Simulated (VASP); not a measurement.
Nb3W (an interface model): relaxation of the atoms with PBE

The system is Nb3W (an interface model).

```xyz
4
Lattice="2.8656 0.0000 0.0000 -0.9552 2.7017 0.0000 0.0000 0.0000 19.8795" Properties=species:S:1:pos:R:3 pbc="T T T"
Nb    0.0000    0.0000    6.0000
Nb    0.9552    1.3508    8.3397
Nb    0.0000    0.0000   10.6795
W     0.0000    0.0000   13.8795
```

The cell was built by a generator and needn't be a form met in nature.

* Program: VASP 6.6.1
* Task: relaxation of the atoms
* Functional: PBE
* Potentials or basis: VASP PAW PBE potentials, release 64 (Nb_sv, W_sv)
* Cutoff: 520 eV
* k mesh: 12 × 12 × 1
* Occupations: methfessel-paxton, width 0.1 eV
* Spin: no spin polarisation
* Dipole correction: yes
* Atoms held fixed (from 0): [0]
* Further INCAR settings: ALGO = Normal; EDIFF = 1e-07; IBRION = 2; EDIFFG = -0.02; NSW = 90

| Quantity | Value |
| --- | --- |
| Energy gained by relaxing | 201.3 meV/atom |
| Ionic steps | 25 |
| Band gap on the k mesh | none (metal or under the smearing width) |

The path:
| step | energy change (eV) | largest force (eV/Å) | pressure (GPa) |
| --- | --- | --- | --- |
| 1 | 0.0000 | 1.5611 | -9.04 |
| 2 | -0.2086 | 1.6317 | -9.23 |
| 3 | -0.5998 | 0.6012 | -7.86 |
| 4 | -0.5997 | 0.6018 | -8.09 |
| 5 | -0.6007 | 0.5262 | -7.98 |
| 6 | -0.6474 | 0.6477 | -7.65 |
| 7 | -0.6808 | 0.9707 | -6.84 |
| 8 | -0.7132 | 0.6967 | -6.83 |
| 9 | -0.7164 | 0.7025 | -6.80 |
| 10 | -0.7277 | 0.6556 | -6.74 |
| 11 | -0.7553 | 0.5124 | -6.51 |
| 12 | -0.7744 | 0.4358 | -5.86 |
| 13 | -0.7755 | 0.3970 | -6.01 |
| 14 | -0.7867 | 0.2125 | -5.48 |
| 15 | -0.7877 | 0.3208 | -5.26 |
| 16 | -0.7980 | 0.2308 | -4.95 |
| 17 | -0.8033 | 0.1335 | -4.40 |
| 18 | -0.8035 | 0.1167 | -4.51 |
| 19 | -0.8044 | 0.0745 | -4.53 |
| 20 | -0.8044 | 0.0742 | -4.53 |
| 21 | -0.8049 | 0.0305 | -4.47 |
| 22 | -0.8049 | 0.0295 | -4.46 |
| 23 | -0.8050 | 0.0266 | -4.43 |
| 24 | -0.8050 | 0.0355 | -4.40 |
| 25 | -0.8051 | 0.0266 | -4.39 |

Final structure:
```
CELL_PARAMETERS angstrom
2.86556 0.00000 0.00000
-0.95519 2.70167 0.00000
0.00000 0.00000 19.87946
ATOMIC_POSITIONS crystal
Nb 0.00000 0.00000 0.30182
Nb 0.50000 0.50000 0.41454
Nb 0.00000 0.00000 0.53111
W 0.00000 0.00000 0.66010
```

Levels at points of the mesh, in eV from the Fermi level:
| k point | band 22 | band 23 | band 24 | band 25 | band 26 | band 27 | band 28 | band 29 | band 30 | band 31 |
| --- | --- | --- | --- | --- | --- | --- | --- | --- | --- | --- |
| (0.00, 0.00, 0.00) | -1.69 | -1.44 | -0.79 | -0.30 | 0.00 | 0.43 | 0.56 | 0.59 | 1.67 | 1.72 |
| (0.50, 0.00, 0.00) | -1.72 | -1.54 | -0.81 | -0.64 | 0.71 | 0.90 | 1.55 | 1.83 | 2.78 | 2.91 |
| (0.50, 0.50, 0.00) | -2.46 | -1.35 | -0.82 | -0.36 | -0.08 | 1.42 | 1.67 | 2.32 | 2.75 | 2.99 |

Run time: 71 min on 1 thread of Intel(R) Xeon(R) Platinum 8375C CPU @ 2.90GHz (Ice Lake), with other jobs on the host, peak memory 0.42 GiB.

Spin-orbit coupling is left out, which matters for the levels of W.
